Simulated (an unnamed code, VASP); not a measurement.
**Cross-check of TlS4Br between VASP and the unnamed code**

One calculation is typed for both programs; each brings its own data sets. How far apart do they land? The cell is generated by rule, not measured, and may not be a known phase. The cell is taken from a series of runs on this material, whose earlier steps may have relaxed, scaled, displaced or heated it; both programs get it as it stands.

Main program and level: unnamed code; plane waves, with VASP 6.6.1 beside it; PBEsol.

The structure was built from a prototype and need not be the compound's stable phase.

### 1. The structure

The structure is cubic, space group F-43m (No. 216). The conventional cell has a = 9.357 Å, b = 9.357 Å, c = 9.357 Å, α = 90.00°, β = 90.00°, γ = 90.00°. Nearest to Tl lie 12 S at 3.82 Å. Nearest to Br lie 4 S at 2.52 Å. S has 3 S at 2.51 Å and 1 Br at 2.52 Å nearest. Farther neighbours and most contacts between anions are not listed.

As a file:

```cif
data_structure
_symmetry_space_group_name_H-M 'F-43m'
_symmetry_Int_Tables_number 216
_cell_length_a 9.3573
_cell_length_b 9.3573
_cell_length_c 9.3573
_cell_angle_alpha 90.000
_cell_angle_beta 90.000
_cell_angle_gamma 90.000
_cell_volume 819.31
loop_
_atom_site_label
_atom_site_type_symbol
_atom_site_symmetry_multiplicity
_atom_site_Wyckoff_symbol
_atom_site_fract_x
_atom_site_fract_y
_atom_site_fract_z
_atom_site_occupancy
Tl1 Tl 4 b 0.50000 0.00000 0.00000 1
Br1 Br 4 a 0.00000 0.00000 0.00000 1
S1 S 16 e 0.15527 0.34473 0.65527 1
```

### 2. The unnamed code: zone-centre phonons, PBEsol

The unnamed code runs on its default PAW (the set named soft_2) files.

Second derivatives magnify differences that forces hide, and they need a tight electronic threshold.

Contents of input.yaml:

```yaml
crystal:
  lattice:
    - [0.0, 4.6786404278, 4.6786404278]
    - [4.6786404278, 0.0, 4.6786404278]
    - [4.6786404278, 4.6786404278, 0.0]
  atoms:
    - { symbol: Tl, position: [0.5, 0.5, 0.5] }
    - { symbol: Br, position: [0.0, 0.0, 0.0] }
    - { symbol: S, position: [0.1552696917, 0.1552696917, 0.1552696917] }
    - { symbol: S, position: [0.5341909248, 0.1552696917, 0.1552696917] }
    - { symbol: S, position: [0.1552696917, 0.1552696917, 0.5341909248] }
    - { symbol: S, position: [0.1552696917, 0.5341909248, 0.1552696917] }
kpoints:
  mp_grid: { grid: [8, 8, 8] }
hamiltonian:
  xc: pbesol
scf:
  occupations: { method: methfessel_paxton, width: 0.2 }
output:
  eigenvalues: true
phonons:
  method: dfpt
  qmesh: [2, 2, 2]
  temperatures: { t_max: 1000, t_step: 50 }
  qpath:
    path:
      - [[0.0, 0.0, 0.0], [-0.5, -0.5, 0.0], [-0.375, -0.375, 0.25]]
      - [[-0.375, 0.0, 0.375], [0.0, 0.0, 0.0], [0.0, 0.0, 0.5], [-0.5, -0.25, 0.25], [-0.5, -0.5, 0.0]]
    npoints: 10
```

Launch:

```
> dft run input.yaml --threads 8 --pin off --max-ram 14336MiB --backend cpu --events-out ev --progress --plain --runs-dir out
```

Numbers of over 12 decimals in the logs are rounded to 6 here.

Log:

```text
Warning: phonons: the dynamical matrix that this run interpolates holds no multipole term above the dipole-dipole one, and a site of this crystal is no centre of inversion, so its interpolated transverse optical and acoustic branches and sound speeds can stay off near Gamma, and the density of states and the thermodynamics with them. What a run solves at a wave vector of phonons.qpoints, Gamma apart, where the deck admits one, is free of this, and under fd what a larger phonons.supercell samples
Engine: dft, x86_64-unknown-linux-gnu
Pseudopotentials: kind: paw
Pseudopotential: Tl, paw, valence charge 13, recommended cutoff 420 eV (normal), Tl.paw
Pseudopotential: Br, paw, valence charge 7, recommended cutoff 420 eV (normal), Br.paw
Pseudopotential: S, paw, valence charge 6, recommended cutoff 420 eV (normal), S.paw
Functional definition: PBEsol
  exchange = pbesol_x
  correlation = pbesol_c
Crystal: 6 atoms, lattice volume = 204.828 Å³
Basis set: ecut = 420 eV, 4015 PW (Γ), exchange–correlation on 90×90×90 points (8 copies of the dense FFT grid, shifted against one another)
Bands: 28, of which v1, the nominal top of the filled ones, is band 22 counted from 1 (21 counted from 0)
Symmetry: 24 space group operations
k-points: 29 of 512 (time reversal used)
Non-local potential: Tl, projectors of the file, l = 0: 2, l = 1: 2, l = 2: 2, l = 3: 1
Non-local potential: Br, projectors of the file, l = 0: 2, l = 1: 2, l = 2: 2
Non-local potential: S, projectors of the file, l = 0: 2, l = 1: 2, l = 2: 2
PAW form: soft (Blöchl's): semilocal exchange-correlation on the pseudo side does not see the compensation charge
PAW frozen core: Tl, regenerated for the run's functional, and the local potential with it (the file was generated under x = pbe(κ = 0.804, μ = 0.219515), c = pbe(β = 0.066725))
PAW frozen core: Br, regenerated for the run's functional, and the local potential with it (the file was generated under x = pbe(κ = 0.804, μ = 0.219515), c = pbe(β = 0.066725))
PAW frozen core: S, regenerated for the run's functional, and the local potential with it (the file was generated under x = pbe(κ = 0.804, μ = 0.219515), c = pbe(β = 0.066725))
PAW one-centre angular grid: Tl, 590 points (default); XC on 64 Gauss nodes
PAW one-centre angular grid: Br, 110 points (default); XC on 64 Gauss nodes
PAW one-centre angular grid: S, 110 points (default); XC on 64 Gauss nodes
Initial density: superposition of atomic densities (neutral atoms: chi_scale 0, normalization atom), corrected by the library's trained network
Initial wavefunctions: pseudopotential atomic-orbital guess
Functional: x = pbesol(κ = 0.804, μ = 0.123457), c = pbesol(β = 0.046)
SCF iter   1: F=—  HF=-17567.354344 eV  |F-HF|=—  |Δ(HF+E_count)|=         —  Δρ=3.03e-3  dr2=2.03e-2  ethr=1.77e-3  ⟨swp⟩=6.8  Hψ=3607  notcnv=0
preconditioner: auto → LDOS  [metal: Δε(μ)=0.013 eV  Ē_g=9.262 eV  σ=0.200 eV  W_gap=0.06  n_scr=26 (ndim 8)  ℏωp=17.2 eV  f_vac=0.184  D(μ)=9.75/eV (n_scr^D=88)  β→1.0]
SCF iter   2: F=—  HF=-17567.362818 eV  |F-HF|=—  |Δ(HF+E_count)|=   8.47e-3  S|Δr|=    0.00e0  Δρ=1.47e-3  dr2=1.02e-2  ethr=4.60e-5  ⟨swp⟩=2.0  Hψ=1605  notcnv=0
SCF iter   3: F=—  HF=-17567.362063 eV  |F-HF|=—  |Δ(HF+E_count)|=   7.54e-4  S|Δr|=    0.00e0  Δρ=1.04e-3  dr2=2.92e-3  ethr=2.31e-5  ⟨swp⟩=2.6  Hψ=1562  notcnv=0
SCF iter   4: F=—  HF=-17567.361492 eV  |F-HF|=—  |Δ(HF+E_count)|=   5.72e-4  S|Δr|=    0.00e0  Δρ=2.88e-4  dr2=2.36e-4  ethr=6.64e-6  ⟨swp⟩=2.0  Hψ=1162  notcnv=0
SCF iter   5: F=—  HF=-17567.361457 eV  |F-HF|=—  |Δ(HF+E_count)|=   3.52e-5  S|Δr|=    0.00e0  Δρ=8.38e-5  dr2=2.04e-5  ethr=5.37e-7  ⟨swp⟩=2.7  Hψ=1532  notcnv=0
SCF iter   6: F=—  HF=-17567.361453 eV  |F-HF|=—  |Δ(HF+E_count)|=   3.82e-6  S|Δr|=    0.00e0  Δρ=2.22e-5  dr2=1.43e-6  ethr=4.63e-8  ⟨swp⟩=2.0  Hψ=1326  notcnv=0
SCF iter   7: F=—  HF=-17567.361377 eV  |F-HF|=—  |Δ(HF+E_count)|=   7.62e-5  S|Δr|=    0.00e0  Δρ=6.18e-6  dr2=1.33e-7  ethr=3.25e-9  ⟨swp⟩=2.8  Hψ=1589  notcnv=0
SCF iter   8: F=—  HF=-17567.361377 eV  |F-HF|=—  |Δ(HF+E_count)|=   1.73e-8  S|Δr|=    0.00e0  Δρ=1.07e-6  dr2=3.67e-9  ethr=3.02e-10  ⟨swp⟩=2.3  Hψ=1331  notcnv=0
SCF iter   9: F=—  HF=-17567.361377 eV  |F-HF|=—  |Δ(HF+E_count)|=   2.11e-9  S|Δr|=    0.00e0  Δρ=2.37e-7  dr2=1.41e-10  ethr=8.34e-12  ⟨swp⟩=2.0  Hψ=1349  notcnv=0
SCF iter  10: F=-17567.361377 eV  HF=-17567.361377 eV  |F-HF|=7.28e-12  |Δ(HF+E_count)|=  1.71e-10  S|Δr|=    0.00e0  Δρ=4.63e-8  dr2=5.07e-12  ethr=1.00e-12  ⟨swp⟩=5.6  Hψ=4727  notcnv=0
SCF 1 converged in 10 iterations: F = -17567.361377 eV  dr2 = 5.07e-12
  greatest PAW one-centre occupation: 0.967 electrons in one spin orbital (limit 2), on the Tl atom at site 0 (counted from 0), in its partial waves of l = 2
Initial density: read from a saved state, or passed on in memory by an earlier SCF of this step, an earlier step, the calling program or the single point that the run made first
iter 1 solved again at ethr=1.44e-7 eV; its pass at ethr=3.10e-3 eV (dr2=6.35e-5 eV) is discarded
SCF iter   1: F=—  HF=-17567.361450 eV  |F-HF|=—  |Δ(HF+E_count)|=         —  Δρ=5.93e-7  dr2=6.22e-10  ethr=1.44e-7  ⟨swp⟩=4.0  Hψ=6802  notcnv=0
eigensolver tolerance schedule: the retry pair's looser diagonalisation over-reported the residual by 102001.22 of it (diagonalisation noise at an unbounded share of the residual, at the tolerance the schedule requests for it); recorded, not acted on — ethr = c·dr2/N_el stays at c = 1.0e-1
preconditioner: auto → LDOS  [metal: Δε(μ)=0.014 eV  Ē_g=9.274 eV  σ=0.200 eV  W_gap=0.06  n_scr=26 (ndim 8)  ℏωp=17.2 eV  f_vac=0.182  D(μ)=9.78/eV (n_scr^D=88)  β→1.0]
SCF iter   2: F=—  HF=-17567.361377 eV  |F-HF|=—  |Δ(HF+E_count)|=   7.38e-5  S|Δr|=    0.00e0  Δρ=7.84e-7  dr2=1.47e-9  ethr=1.41e-12  ⟨swp⟩=4.2  Hψ=2760  notcnv=0
SCF iter   3: F=—  HF=-17567.361377 eV  |F-HF|=—  |Δ(HF+E_count)|=  3.35e-10  S|Δr|=    0.00e0  Δρ=3.40e-7  dr2=1.61e-10  ethr=1.41e-12  ⟨swp⟩=2.4  Hψ=1364  notcnv=0
SCF iter   4: F=—  HF=-17567.361377 eV  |F-HF|=—  |Δ(HF+E_count)|=  1.46e-11  S|Δr|=    0.00e0  Δρ=2.47e-7  dr2=1.07e-10  ethr=1.00e-12  ⟨swp⟩=1.0  Hψ=812  notcnv=0
SCF iter   5: F=—  HF=-17567.361377 eV  |F-HF|=—  |Δ(HF+E_count)|=  1.09e-11  S|Δr|=    0.00e0  Δρ=9.40e-8  dr2=1.59e-11  ethr=1.00e-12  ⟨swp⟩=1.0  Hψ=812  notcnv=0
SCF iter   6: F=-17567.361377 eV  HF=-17567.361377 eV  |F-HF|=1.09e-11  |Δ(HF+E_count)|=  3.64e-12  S|Δr|=    0.00e0  Δρ=5.92e-8  dr2=6.31e-12  ethr=1.00e-12  ⟨swp⟩=3.0  Hψ=1948  notcnv=0
SCF 2 converged in 6 iterations: F = -17567.361377 eV  dr2 = 6.31e-12
phonons: the bands overlap, so this run is a metal and interpolates without the dipole-dipole term. If the crystal is really an insulator or semiconductor, its LO-TO splitting is missing
NSCF: frozen V_eff on 29 k-points
WARN: eigensolver did not converge in 11 slots of this pass, the one above among them; of largest residual over every band (k=24): 1 band(s) unlocked (lowest unlocked band 27, counted from 0; max residual 8.24e-5 eV among the unlocked bands, 8.24e-5 eV over every band); of lowest unlocked band (k=6): band 27
NSCF: frozen V_eff on 150 k-points
DFPT response loops at q = (0, 0, 0) (fractional): preconditioner auto → none (partly filled bands, converged f_vac=0.182); β = 0.50; Broyden in place of MSR1
NSCF: frozen V_eff on 520 k-points
DFPT response loops at q = (0, 0, -0.5) (fractional): mixed as the last ones told, above
NSCF: frozen V_eff on 520 k-points
DFPT response loops at q = (0, -0.5, -0.5) (fractional): mixed as the last ones told, above
SCF converged after 10 iterations
Stability not checked: this state was not tested for a lower state beside it, because cold or Methfessel-Paxton smearing, or corrected tetrahedra, fill the levels in a way that the test cannot read (fill_not_monotonic; see scf.lower_state_search)
Free energy (F): -17567.361377 eV
Harris-Foulkes:  -17567.361377 eV  (|F-HF|=7.28e-12)
Internal energy: -17567.342038 eV  (E = F + TS)
E sigma→0 (E₀):  -17567.356542 eV
Entropy (-TS):   -0.019338 eV (-3.223 meV/atom)
Fermi energy:    3.190244 eV
--- Per-component energies (eV) ---
  E_band       = -196.898981
  E_kinetic    = 879.589130
  E_local      = -2480.306516  (includes V_loc(G=0)·N_el)
  E_nonlocal   = 509.096502
  E_hartree    = 891.160307
  E_xc         = -867.427895
  E_vxc        = -585.410726  (∫ρ·V_xc dr)
  E_paw        = -14554.833984  (= ΣΔE_a)
  E_vpaw       = -302.187989  (= ΣTr[D̂ρ^β])
  E_aug_tail   = 0.000040  (compensation charges beyond the density's cutoff)
  E_ewald      = -1944.997955
  E_core_change = 0.378333  (= ΣΔE_core)
  E_smearing   = -0.019338  (= −TS)
  E_closure    = -0.000000  (closes the sum)
  Σ components = -17567.361377   (vs F -17567.361377, Δ=0.00e0)
--- Band table (eV; the first three rows and the last of 29) ---
  k-point 0: bands = [... 18 lower, 1.2104, 1.2104, 3.4012, 3.4012, 3.4012, 4.1034, 4.1034, 4.1034, ... 2 higher]
  k-point 1: bands = [... 18 lower, 1.1330, 1.2123, 3.2676, 3.2676, 3.4028, 4.1527, 4.2490, 4.2490, ... 2 higher]
  k-point 2: bands = [... 18 lower, 0.9113, 1.1326, 3.1094, 3.1094, 3.4066, 4.2907, 4.4429, 4.4429, ... 2 higher]
  k-point 28: bands = [... 18 lower, 0.6708, 1.3393, 2.6616, 2.8997, 3.3676, 3.8503, 4.9422, 5.5500, ... 2 higher]
--- Phonons (Γ-DFPT): 3 representative perturbations + reference (Σ response iterations 9) ---
  ASR residual: 6.323e-5 → 0.000e0 eV/Å²; symmetrization residual: 1.174e-5 eV/Å²
  ASR residual per site (eV/Å²): 9.94e-6 6.32e-5 3.65e-5 3.65e-5 3.65e-5 3.65e-5
  Γ frequencies (cm⁻¹): -306.39 -306.39 -306.39 -233.36 -233.36 -93.41 -93.41 -93.41 -44.66 -44.66 -44.66 0.00 0.00 0.00 117.51 117.51 117.51 320.13
--- Phonons (arbitrary-q DFPT): 3 irreducible q on the 2×2×2 mesh ---
  q = [0.0000, 0.0000, 0.0000] (star 1, of the zone-centre solve; hermiticity 7.89e-6, symmetrization 1.01e-11): -306.39 -306.39 -306.39 -233.36 -233.36 -93.41 -93.41 -93.41 -44.66 -44.66 -44.66 -0.00 -0.00 0.00 117.51 117.51 117.51 320.13
  q = [0.0000, 0.0000, -0.5000] (star 4, 5 solved perturbations in 860 linear systems a pass and spin channel, the states on 260 of 512 k-point pairs; hermiticity 3.36e-6, symmetrization 7.12e-12): -314.24 -300.76 -300.76 -211.88 -211.88 -160.46 -160.46 -96.45 -42.47 -42.47 -36.08 -9.89 -9.89 51.76 119.03 119.03 123.23 306.95
  q = [0.0000, -0.5000, -0.5000] (star 3, 6 solved perturbations in 718 linear systems a pass and spin channel, the states on 260 of 512 k-point pairs; hermiticity 5.66e-6, symmetrization 4.08e-12): -309.84 -309.84 -292.75 -221.84 -177.04 -166.08 -149.89 -149.89 -39.74 -39.74 -35.25 -9.05 -9.05 79.34 104.92 126.74 126.74 303.85
  sum rule: each row above includes the acoustic sum rule's correction from the zone centre's row sums; it moved no ω² by more than (0.56 cm⁻¹)²
  mesh force constants: q→R imaginary residual 2.46e-17; ASR residual 6.323e-5 → 0.000e0 eV/Å²; symmetrization residual 4.441e-15 eV/Å²
  interpolated dispersion: 62 rows × 18 modes
  density of states and harmonic sums: on the 12×12×12 q-mesh, interpolated from the force constants of a 2×2×2 supercell (no non-analytic term)
  largest difference from the sums on the solved wave vectors: F 9.40e-2 eV, S 1.14e-4 and C_V 2.34e-5 eV/K
  zero-point energy: 0.044680 eV/cell   skipped modes (ω ≤ 0): 925, of them read as no rigid motion or as one in doubt: 922 (1.289e1 modes/cell left out, lowest -314.24 cm⁻¹)   left out of the sums: 7.16e-1 of the cell's modes: C_V's classical limit lies that fraction below 3 k_B per atom; for a crystal, a wire or a layer, F and S can be off by more, and a phonons.interpolated_qmesh denser along its periods is the remedy for the sampling
```

Elapsed: 1.9 min, on 8 threads of Intel Xeon Platinum 8488C (Sapphire Rapids), shared host; peak memory 3.5 GiB.

In the SCF lines HF is the Harris–Foulkes energy and dr2 the Hartree energy of the density residual, in eV; the loop may stop once dr2 is under the threshold and the program's other checks hold. Hψ counts applications of the Hamiltonian.

(Part 1 of 2 ends here.)

[Lines on the potential files, build, host, timing and source positions are cut from VASP's logs without a mark.]

[Logs are printed without paths, hosts, clocks, repeated set-up lines and the standing remarks that a program may print on its own settings, such as how far it seeks lower states.]

[Hosts, paths, dates, database ids (printed as entryN), source tags and the programs' standing remarks are cut or masked in the printed files.]

[VASP runs that did not converge can be left out without a line of their own.]
